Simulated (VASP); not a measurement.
An input for Quantum ESPRESSO's pw.x (written as the equivalent of a VASP run, and not itself run):

```
&CONTROL
  calculation = 'scf'
  pseudo_dir = './pseudo'
  outdir = './out'
  tprnfor = .true.
  tstress = .true.
/
&SYSTEM
  ibrav = 0
  nat = 3
  ntyp = 2
  ecutwfc = 84
  occupations = 'smearing'
  smearing = 'methfessel-paxton'
  degauss = 0.00735
  input_dft = 'pbe'
/
&ELECTRONS
  conv_thr = 7.3e-09
  electron_maxstep = 100
/
ATOMIC_SPECIES
  Mg 24.305 Mg.upf
  B 10.810 B.upf
CELL_PARAMETERS angstrom
     1.5410675   -2.6692066   -0.0000000
     1.5410675    2.6692066   -0.0000000
     0.0000000   -0.0000000    3.5031296
ATOMIC_POSITIONS crystal
  Mg   0.0000000  0.0000000  0.0000000
  B    0.3333330  0.6666670  0.5000000
  B    0.6666670  0.3333330  0.4571811
K_POINTS automatic
  10 10 8 0 0 0
```

Translate this input to VASP (INCAR, KPOINTS, POSCAR, choice of POTCAR).

Several could match; the one computed here: 
**INCAR**
```
GGA = PE   ! PBE
EDIFF = 1E-7   ! SCF stop (eV)
LWAVE = .FALSE.
SYSTEM = MgB2
ALGO = Normal
LCHARG = .FALSE.
ENCUT = 600   ! plane-wave cut-off (eV)
PREC = Accurate
SIGMA = 0.1
NELM = 100   ! most electronic steps
ISMEAR = 1   ! Methfessel-Paxton
LREAL = .FALSE.   ! projection in real space or not
LASPH = .TRUE.
ISIF = 2
```

### POSCAR
```
MgB2
3.0821340
  0.5000001482  -0.8660255003   0.0000000000
  0.5000001482   0.8660255003   0.0000000000
  0.0000000000   0.0000000000   1.1365922484
Mg B
1 2
Direct
  0.0000000000   0.0000000000   0.0000000000
  0.3333330000   0.6666670000   0.5000000000
  0.6666670000   0.3333330000   0.4571811447
```

File KPOINTS:
```
Automatic mesh
0
Gamma
10 10 8
0 0 0
```

POTCAR, in this order: Mg B (PBE.64 set). Program: vasp_std.

The two are equivalent in intent, not identical: the potentials are each code's own (VASP's PAW set, PseudoDojo norm-conserving files in pw.x), so ENCUT and ecutwfc are chosen apart and not converted; conv_thr bounds pw.x's estimated SCF error, while EDIFF bounds the energy change between steps.

The compound is MgB2 in the AlB2 type structure. This cell was strained or had an atom moved on purpose.
